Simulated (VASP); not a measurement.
```xyz
4
Lattice="3.6358 0.0000 0.0000 0.0000 3.6358 0.0000 0.0000 0.0000 3.6358" Properties=species:S:1:pos:R:3 pbc="T T T"
Ga     0.0000     0.0000     0.0000
Fe     0.0000     1.8179     1.8179
Fe     1.8179     0.0000     1.8179
Fe     1.8179     1.8179     0.0000
```

Computed with r2SCAN meta-GGA, VASP's PBE PAW potentials (set 64) (plane waves; VASP). Run with 480 eV cut-off, 8×8×8 Γ-centred mesh, first-order Methfessel-Paxton smearing of 0.10 eV, potentials Ga_d Fe.

Energy and stress use the plane-wave basis of the starting cell. The run has a spin-polarised start.

**Question.** The ions, cell shape and volume at an external pressure of 10.0 GPa are relaxed. Give the cell that the relaxation ends in.

**Answer.** 
```xyz
4
Lattice="3.5810 0.0000 0.0000 0.0000 3.5810 0.0000 0.0000 0.0000 3.5810" Properties=species:S:1:pos:R:3 pbc="T T T"
Ga     0.0000     0.0000     0.0000
Fe     0.0000     1.7905     1.7905
Fe     1.7905     0.0000     1.7905
Fe     1.7905     1.7905     0.0000
```
Space group Pm-3m (221), at a tolerance of 0.03 Å. The cell ends with 7.16 μB, on the sites -0.22 2.50 2.50 2.50 μB.

**Question.** How do energy and volume change from the first to the last step?

**Answer.** The energy (σ→0) changes by +16.6 meV/atom and the volume by -4.4 %, in 3 ionic steps.

The structure comes from a computed database's GaFe3 entry (Pm-3m); how it stands against other phases isn't given here. This run relaxes it under an external pressure of 10 GPa. Symmetry was kept, so distortions that lower it aren't found.
